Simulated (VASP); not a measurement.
These are PBEsol GGA, VASP's PBE PAW potentials (set 64) (plane waves; VASP) values and carry that method's errors.

Input for VASP

**INCAR**
```
SYSTEM = HgTe
PREC = Accurate
ENCUT = 500
EDIFF = 1E-6
NELM = 100
ALGO = Normal
LREAL = .FALSE.
LASPH = .TRUE.
ISMEAR = 1
SIGMA = 0.1
GGA = PS
LMAXMIX = 6
LWAVE = .FALSE.
LCHARG = .FALSE.
IBRION = 2
ISIF = 3
NSW = 40
EDIFFG = -0.02
PSTRESS = 50
```

**KPOINTS**
```
K-points
0
Gamma
10 10 10
0 0 0
```

File POSCAR:
```
HgTe
1
    0.0000000000     3.2577021707     3.2577021707
    3.2577021707     0.0000000000     3.2577021707
    3.2577021707     3.2577021707     0.0000000000
Hg Te
1 1
Direct
  0.0000000000   0.0000000000   0.0000000000
  0.2500000000   0.2500000000   0.2500000000
```

POTCAR, in this order: Hg Te (PBE.64 set). Program: vasp_std.

Energy and stress use the plane-wave basis of the starting cell. Unless said otherwise, spin-orbit coupling is left out, though it shifts the bands of the heavy elements here.

### Question
What does the run give for the energy per atom (σ→0), volume per atom, band gap (on the k-mesh)?

### Answer

```json
{
 "energy per atom (σ→0)": "-2.146 eV/atom",
 "band gap (on the k-mesh)": "none (metal, semimetal or under 0.01 eV)",
 "volume_per_atom": "31.51 Å³/atom"
}
```

### OSZICAR
```
...
DAV:   3    -0.430784057894E+01    0.70561E-01   -0.16500E-01  1292   0.450E+00    0.276E+00
DAV:   4    -0.429242968845E+01    0.15411E-01   -0.23067E-02  1317   0.109E+00    0.612E-01
DAV:   5    -0.429105580516E+01    0.13739E-02   -0.33557E-03  1388   0.736E-01    0.351E-01
DAV:   6    -0.429105866542E+01   -0.28603E-05   -0.45290E-04  1247   0.192E-01    0.182E-01
DAV:   7    -0.429100533272E+01    0.53333E-04   -0.22343E-04  1447   0.215E-01    0.207E-02
DAV:   8    -0.429101208969E+01   -0.67570E-05   -0.36565E-05  1342   0.542E-02    0.222E-02
DAV:   9    -0.429101297062E+01   -0.88093E-06   -0.28155E-06  1442   0.150E-02
   3 F= -.23240595E+01 E0= -.23241291E+01  d E =-.105135E+00
```

The compound is HgTe in the zinc blende structure. This run relaxes it under an external pressure of 5 GPa, where real HgTe has already left this structure, so the phase is metastable here. The F and E0 on the log's last line include the pressure-volume term; the energy per atom doesn't. Symmetry was kept, so distortions that lower it aren't found.
